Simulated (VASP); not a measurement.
Calculation: PBE GGA, VASP's PBE PAW potentials (set 64) (plane waves; VASP).

VASP ran on this input.

**KPOINTS**
```
Automatic mesh
0
G
6 6 6
0 0 0
```

### INCAR
```
# general
SYSTEM =CsSnI3
PREC   =Accurate
ENCUT  =300
LREAL  =.False.
LASPH  =.True.

# electronic loop
EDIFF  =1E-6
NELM   =100
ALGO   =Normal
LMAXMIX=4

# smearing
ISMEAR =0
SIGMA  =0.02

# functional
GGA    =PE

# ions
IBRION =2
NSW    =50
ISIF   =2
EDIFFG =-0.03

# output
LWAVE  =.False.
LCHARG =.False.
```

POSCAR:
```
CsSnI3
1
    6.2761720000     0.0000000000     0.0000000000
    0.0000000000     6.2761720000     0.0000000000
    0.0000000000     0.0000000000     6.2761720000
Cs Sn I
1 1 3
Direct
  0.4986370000   0.5048230000   0.5039350000
 -0.0030090000  -0.0042980000  -0.0024990000
  0.4928550000  -0.0069360000  -0.0051840000
 -0.0003630000   0.5076300000  -0.0030410000
  0.0118790000  -0.0012190000   0.5067880000
```

POTCAR, in this order: Cs_sv Sn_d I (PBE.64 set). Program: vasp_std.

Problem. Predict the energy per atom (σ→0).

Solution. 
| Quantity | Result |
|---|---|
| energy per atom (σ→0) | -2.805 eV/atom |

### OSZICAR
```
...
       N       E                     dE             d eps       ncg     rms          rms(c)
DAV:   1    -0.140226712370E+02    0.23418E-02   -0.12167E+00  5826   0.480E+00    0.475E-01
DAV:   2    -0.140275990357E+02   -0.49278E-02   -0.52271E-02  6556   0.117E+00    0.804E-02
DAV:   3    -0.140275218614E+02    0.77174E-04   -0.10869E-03  8320   0.209E-01    0.662E-02
DAV:   4    -0.140274834635E+02    0.38398E-04   -0.19560E-04  6800   0.651E-02    0.291E-02
DAV:   5    -0.140274876056E+02   -0.41421E-05   -0.41600E-05  7100   0.280E-02    0.137E-02
DAV:   6    -0.140274881946E+02   -0.58902E-06   -0.16313E-06  5482   0.782E-03
   4 F= -.14027488E+02 E0= -.14027488E+02  d E =-.498550E-02
```

The structure comes from a computed database's CsSnI3 entry; how it stands against other phases isn't given here. In the starting cell atoms are displaced from their ideal sites. This run relaxes the ions in a fixed cell. The run is one of a series of settings (EDIFFG = -0.03, IBRION = 2, NSW = 50 against the base run), some of them coarse on purpose.
